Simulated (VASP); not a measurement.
Input of a VASP 6.6.1 run:

The input INCAR:

```
PREC = Accurate
ENCUT = 600
EDIFF = 1E-7
ISMEAR = 1
SIGMA = 0.2
LREAL = False
LASPH = True
NELM = 80
ALGO = Fast
ISIF = 3
LWAVE = False
LCHARG = False
GGA = PE
IBRION = 2
NSW = 60
EDIFFG = -0.005
```

KPOINTS

```
Automatic mesh
0
Gamma
  6 6 9
```

File POSCAR:

```
Hf2Sb
1.0
    4.6447011200      0.0000000000      0.0000000000
    0.0000000000      4.6447011200      0.0000000000
    0.0000000000      0.0000000000      3.0627375600
Hf Sb
2 1
Direct
    0.5000000000      0.0000000000      0.5000000000
    0.0000000000      0.5000000000      0.5000000000
    0.0000000000      0.0000000000      0.0000000000
```

Potentials or basis: VASP PAW PBE potentials, release 64 (Hf_pv, Sb).

Run with:

```console
$ cat potpaw_PBE.64/Hf_pv/POTCAR potpaw_PBE.64/Sb/POTCAR > POTCAR
$ mpirun -np 1 vasp_std > vasp.out
```

**Question.** What does it give for the relaxed cell?

**Answer.** a = 4.382 Å, b = 4.382 Å, c = 3.972 Å, α = 90.00°, β = 90.00°, γ = 90.00°.

**Question.** Estimate the relaxed volume.

**Answer.** 25.43 Å³/atom.

Final structure:
```yaml
crystal:
  lattice:
    - [4.38230, 0.00000, 0.00000]
    - [0.00000, 4.38230, 0.00000]
    - [0.00000, 0.00000, 3.97188]
  atoms:
    - { symbol: Hf, position: [0.50000, 0.00000, 0.50000] }
    - { symbol: Hf, position: [0.00000, 0.50000, 0.50000] }
    - { symbol: Sb, position: [0.00000, 0.00000, 0.00000] }
```

Caveat: the volume moved by over 15 % at a fixed basis, so the end points are rough. The run has no spin-orbit coupling, so splittings on Hf, Sb are missing.

Run time: the PBE cell relaxation behind this (3 atoms in its input) took 7.2 min (wall time) on one MPI rank of Intel Xeon 6975P-C (Granite Rapids). The host was shared with other jobs, which can slow a run.
